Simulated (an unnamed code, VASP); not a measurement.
# CdGeAs2 (alpha-NaFeO2 type (invented)) in two plane-wave programs

One calculation is typed for both programs; each brings its own data sets. How far apart do they land? The cell is generated by rule, not measured, and may not be a known phase. The cell is taken from a series of runs on this material, whose earlier steps may have relaxed, scaled, displaced or heated it; both programs get it as it stands.

Main program and level: unnamed code; plane waves, with VASP 6.6.1 beside it; PBEsol.

**1. The structure**

Symmetry: R-3m, No. 166, trigonal system. Conventional cell: a = 3.787 Å, b = 3.787 Å, c = 19.528 Å, α = 90.00°, β = 90.00°, γ = 120.00°. Nearest to Cd lie 6 As at 2.81 Å. Nearest to Ge lie 6 As at 2.64 Å. Nearest to As lie 3 Ge at 2.64 Å and 3 Cd at 2.81 Å. Farther neighbours are not listed.

**2. The unnamed code: relaxation of cell and atoms, PBEsol**

The unnamed code runs on its default PAW (the set named soft_2) files.

The relaxed volume is the usual yardstick between codes: in a stiff, nearly cubic crystal its relative difference is about their pressure difference at one cell divided by the bulk modulus.

input.yaml reads:

```yaml
crystal:
  lattice:
    - [1.8933249861, 1.0931116904, 6.5092636208]
    - [-1.8933249861, 1.0931116904, 6.5092636208]
    - [0.0, -2.1862233807, 6.5092636208]
  atoms:
    - { symbol: Cd, position: [1.0, 0.0, 0.0] }
    - { symbol: Ge, position: [0.5, 0.5, 0.5] }
    - { symbol: As, position: [0.2428102442, 0.2428102442, 0.2428102442] }
    - { symbol: As, position: [0.7571897558, 0.7571897558, 0.7571897558] }
kpoints:
  mp_grid: { grid: [15, 15, 15] }
hamiltonian:
  xc: pbesol
scf:
  occupations: { method: gaussian, width: 0.1 }
output:
  forces: true
  stress: true
  eigenvalues: true
  write_density: true
  write_potential: true
  elf: true
  volumetric_format: npy
relax:
  adjacent_minimum: "off"
  f_tol: 0.005
  max_steps: 80
  cell: { stress_tol: 0.05 }
```

Launch:

```bash
$ dft run input.yaml --threads 2 --pin off --max-ram 5120MiB --backend cpu --events-out ev --progress --plain --runs-dir out
```

Numbers of over 12 decimals in the logs are rounded to 6 here.

The log of the run:

```text
basis.fft_grid_basis auto: the FFT boxes are laid along the combinations [[1, -1, 0], [0, 1, 0], [0, -1, 1]] of the cell's own vectors, 3.787, 6.867 and 3.787 Å long. The dense box has 27×48×27 points. Along the cell's own vectors, as sized, it would have 48×48×48, 3.16 times as many. Of the 12 symmetry operations that the crystal satisfies within crystal.symmetry.tolerance (time reversal apart; of a slab, those that [...]
Engine: dft, x86_64-unknown-linux-gnu
Pseudopotentials: kind: paw
Pseudopotential: Cd, paw, valence charge 20, recommended cutoff 420 eV (normal), Cd.paw
Pseudopotential: Ge, paw, valence charge 14, recommended cutoff 420 eV (normal), Ge.paw
Pseudopotential: As, paw, valence charge 15, recommended cutoff 420 eV (normal), As.paw
Functional definition: PBEsol
  exchange = pbesol_x
  correlation = pbesol_c
Crystal: 4 atoms, lattice volume = 80.830 Å³
Basis set: ecut = 420 eV, 1581 PW (Γ), FFT grids on a1−a2, a2, −a2+a3, exchange–correlation on 54×96×54 points (8 copies of the dense FFT grid, shifted against one another)
Bands: 39, of which v1, the nominal top of the filled ones, is band 32 counted from 1 (31 counted from 0)
Symmetry: 12 space group operations
Space group: R-3m (ITA 166), of the structure as read, at distance tolerance 4.3e-5 Å
k-points: 344 of 3375
Non-local potential: Cd, projectors of the file, l = 0: 3, l = 1: 2, l = 2: 2, l = 3: 1
Non-local potential: Ge, projectors of the file, l = 0: 2, l = 1: 2, l = 2: 3, l = 3: 1
Non-local potential: As, projectors of the file, l = 0: 2, l = 1: 2, l = 2: 3, l = 3: 1
PAW form: soft (Blöchl's): semilocal exchange-correlation on the pseudo side does not see the compensation charge
PAW frozen core: Cd, regenerated for the run's functional, and the local potential with it (the file was generated under x = pbe(κ = 0.804, μ = 0.219515), c = pbe(β = 0.066725))
PAW frozen core: Ge, regenerated for the run's functional, and the local potential with it (the file was generated under x = pbe(κ = 0.804, μ = 0.219515), c = pbe(β = 0.066725))
PAW frozen core: As, regenerated for the run's functional, and the local potential with it (the file was generated under x = pbe(κ = 0.804, μ = 0.219515), c = pbe(β = 0.066725))
PAW one-centre angular grid: Cd, 590 points (default); XC on 64 Gauss nodes
PAW one-centre angular grid: Ge, 590 points (default); XC on 64 Gauss nodes
PAW one-centre angular grid: As, 590 points (default); XC on 64 Gauss nodes
Initial density: superposition of atomic densities (neutral atoms: chi_scale 0, normalization atom), corrected by the library's trained network
Initial wavefunctions: pseudopotential atomic-orbital guess
Functional: x = pbesol(κ = 0.804, μ = 0.123457), c = pbesol(β = 0.046)
SCF iter   1: F=—  HF=-22063.330121 eV  |F-HF|=—  |Δ(HF+E_count)|=         —  Δρ=5.13e-3  dr2=2.58e-2  ethr=1.77e-3  ⟨swp⟩=5.4  Hψ=46625  notcnv=0  defer=107
preconditioner: auto → Kerker (q_TF=auto, 2.624 Å⁻¹)  [metal: Δε(μ)=0.007 eV  Ē_g=15.894 eV  σ=0.100 eV  W_gap=0.04  n_scr=28 (ndim 8)  ℏωp=24.8 eV  f_vac=0.004  D(μ)=2.08/eV (n_scr^D=16)]
SCF iter   2: F=—  HF=-22063.324507 eV  |F-HF|=—  |Δ(HF+E_count)|=   5.61e-3  Δρ=2.57e-3  dr2=9.35e-3  ethr=4.03e-5  ⟨swp⟩=2.6  Hψ=26833  notcnv=0  defer=116
SCF iter   3: F=—  HF=-22063.322489 eV  |F-HF|=—  |Δ(HF+E_count)|=   2.02e-3  Δρ=9.77e-4  dr2=2.25e-3  ethr=1.46e-5  ⟨swp⟩=1.9  Hψ=13786  notcnv=0  defer=116
SCF iter   4: F=—  HF=-22063.322043 eV  |F-HF|=—  |Δ(HF+E_count)|=   4.46e-4  Δρ=3.29e-4  dr2=2.86e-4  ethr=3.51e-6  ⟨swp⟩=2.0  Hψ=16695  notcnv=0  defer=116
SCF iter   5: F=—  HF=-22063.322003 eV  |F-HF|=—  |Δ(HF+E_count)|=   3.98e-5  Δρ=1.35e-4  dr2=4.79e-5  ethr=4.47e-7  ⟨swp⟩=3.0  Hψ=22290  notcnv=0  defer=116
SCF iter   6: F=—  HF=-22063.321991 eV  |F-HF|=—  |Δ(HF+E_count)|=   1.19e-5  Δρ=4.69e-5  dr2=2.75e-6  ethr=7.48e-8  ⟨swp⟩=2.9  Hψ=22083  notcnv=0  defer=116
SCF iter   7: F=—  HF=-22063.321991 eV  |F-HF|=—  |Δ(HF+E_count)|=   1.30e-7  Δρ=1.79e-5  dr2=4.78e-7  ethr=4.29e-9  ⟨swp⟩=2.0  Hψ=18902  notcnv=0  defer=116
SCF iter   8: F=—  HF=-22063.321990 eV  |F-HF|=—  |Δ(HF+E_count)|=   2.19e-7  Δρ=1.02e-5  dr2=1.11e-7  ethr=1.56e-10  ⟨swp⟩=11.6  Hψ=88491  notcnv=0
SCF iter   9: F=-22063.321990 eV  HF=-22063.321990 eV  |F-HF|=2.86e-9  |Δ(HF+E_count)|=   2.25e-8  Δρ=2.80e-6  dr2=9.54e-9  ethr=1.56e-10  ⟨swp⟩=7.0  Hψ=68273  notcnv=0
SCF 1 converged in 9 iterations: F = -22063.321990 eV  dr2 = 9.54e-9
  greatest PAW one-centre occupation: 1.000 electrons in one spin orbital (limit 2), on the Cd atom at site 0 (counted from 0), in its partial waves of l = 0
relax step   1: F+E_penalty+E_count = -22063.32199046 eV  Δ(F+E_penalty+E_count) = +0.000e0 eV  max|allowed force component| = 1.564e-2 eV/Å  Δτ_max = 0.0000 Å  P = +0.002 GPa  Ω = 80.830 Å³  (9 SCF iters, dr2 threshold 1.00e-7 eV, accepted)
[...]
relax step   2: F+E_penalty+E_count = -22063.32211081 eV  Δ(F+E_penalty+E_count) = -1.204e-4 eV  max|allowed force component| = 1.479e-2 eV/Å  Δτ_max = 0.0034 Å  P = +0.035 GPa  Ω = 80.781 Å³  energy of the carried Pulay correction = +9.972e-6 eV  (4 SCF iters, dr2 threshold 3.99e-8 eV, accepted)
[...]
relax step   3: F+E_penalty+E_count = -22063.32213711 eV  Δ(F+E_penalty+E_count) = -2.630e-5 eV  max|allowed force component| = 3.193e-3 eV/Å  Δτ_max = 0.0017 Å  P = +0.002 GPa  Ω = 80.821 Å³  energy of the carried Pulay correction = +1.809e-6 eV  (4 SCF iters, dr2 threshold 1.37e-8 eV, accepted)
[...]
relax step   4: F+E_penalty+E_count = -22063.32213712 eV  Δ(F+E_penalty+E_count) = -2.648e-9 eV  max|allowed force component| = 3.203e-3 eV/Å  Δτ_max = 0.0000 Å  P = +0.003 GPa  Ω = 80.821 Å³  stress off target by 1.47e-2 GPa  SCF on the basis re-selected at this cell (its energy is not comparable with the rows above)  (5 SCF iters)
basis re-selected at this cell: Δ(F+E_penalty+E_count) = -2.648e-9 eV, ΔP = +0.000 GPa vs the last step (what re-selecting the basis moved, of the pressure what is left beyond the Pulay correction that the steps carried, after the strain that the cell walked since its last selection, with what the two solves' SCF thresholds leave and, on support functions, any second-order correction that the steps lacked; it is no m [...]
SCF converged after 5 iterations
Free energy (F): -22063.322137 eV
Harris-Foulkes:  -22063.322137 eV  (|F-HF|=7.28e-12)
Internal energy: -22063.311558 eV  (E = F + TS)
E sigma→0 (E₀):  -22063.316847 eV
Entropy (-TS):   -0.010579 eV (-2.645 meV/atom)
Fermi energy:    11.646174 eV
--- Per-component energies (eV) ---
  E_band       = -965.317817
  E_kinetic    = 822.666846
  E_local      = -8406.793973  (includes V_loc(G=0)·N_el)
  E_nonlocal   = -882.205024
  E_hartree    = 4166.221951
  E_xc         = -408.690107
  E_vxc        = -445.393885  (∫ρ·V_xc dr)
  E_paw        = -9576.251306  (= ΣΔE_a)
  E_vpaw       = -386.035880  (= ΣTr[D̂ρ^β])
  E_aug_tail   = 0.000290  (compensation charges beyond the density's cutoff)
  E_ewald      = -7781.452989
  E_core_change = 3.192753  (= ΣΔE_core)
  E_smearing   = -0.010579  (= −TS)
  E_closure    = -0.000000  (closes the sum)
  Σ components = -22063.322137   (vs F -22063.322137, Δ=0.00e0)
--- Forces (eV/Å), atoms counted from 1 ---
  atom   1  Cd    -0.00000000     0.00000000     0.00000000
  atom   2  Ge     0.00000000     0.00000000     0.00000000
  atom   3  As    -0.00000000    -0.00000000    -0.00320320
  atom   4  As    -0.00000000     0.00000000     0.00320320
  max |Σ_I F_I| component: 4.34e-19 eV/Å
--- Stress (GPa, compression-positive) ---
       -0.003520       0.000000       0.000000
        0.000000      -0.003520       0.000000
        0.000000       0.000000       0.014704
  P = ⅓ Tr σ = 0.0026 GPa (0.026 kbar)
--- Band table (eV; the first three rows and the last of 344) ---
  k-point 0: bands = [... 28 lower, 11.0637, 11.2249, 11.2249, 12.0800, 12.0800, 14.0938, 14.7200, 14.7200, ... 3 higher]
  k-point 1: bands = [... 28 lower, 11.0515, 11.0591, 11.3861, 12.0485, 12.2281, 14.2014, 14.7851, 14.9065, ... 3 higher]
  k-point 2: bands = [... 28 lower, 10.2858, 10.6938, 11.0297, 11.9063, 13.1904, 13.6034, 15.3904, 15.6913, ... 3 higher]
  k-point 343: bands = [... 28 lower, 10.5917, 10.9813, 11.5111, 12.0507, 13.4955, 14.5295, 15.0821, 15.3733, ... 3 higher]
--- Relaxed structure (3 steps of the walk, 3 accepted, 1 SCFs on fresh bases) ---
  F+E_penalty+E_count = -22063.32213712 eV   max|allowed force component| = 3.203e-3 eV/Å   (the final SCF, on the basis selected at the relaxed cell)
  cell:  # Å, volume = 80.8211 Å³
    - [1.890995, 1.091766, 6.524592]
    - [-1.890995, 1.091766, 6.524592]
    - [0, -2.183533, 6.524592]
  atoms:
    - { symbol: Cd, position: [1.0, 0.0, 5.551115123125783e-17] }
    - { symbol: Ge, position: [0.5, 0.5, 0.500000] }
    - { symbol: As, position: [0.242899, 0.242899, 0.242899] }
    - { symbol: As, position: [0.757101, 0.757101, 0.757101] }
```

Wall time 70 s (2 threads of Intel Xeon Platinum 8488C (Sapphire Rapids), shared host); peak memory 1.1 GiB.

In the SCF lines HF is the Harris–Foulkes energy and dr2 the Hartree energy of the density residual, in eV; the loop may stop once dr2 is under the threshold and the program's other checks hold. Hψ counts applications of the Hamiltonian.

(Continued in part 2 of 2.)

[Lines on the potential files, build, host, timing and source positions are cut from VASP's logs without a mark.]

[Logs are printed without paths, hosts, clocks, repeated set-up lines and the standing remarks that a program may print on its own settings, such as how far it seeks lower states.]

[Hosts, paths, dates, database ids (printed as entryN), source tags and the programs' standing remarks are cut or masked in the printed files.]

[VASP runs that did not converge can be left out without a line of their own.]
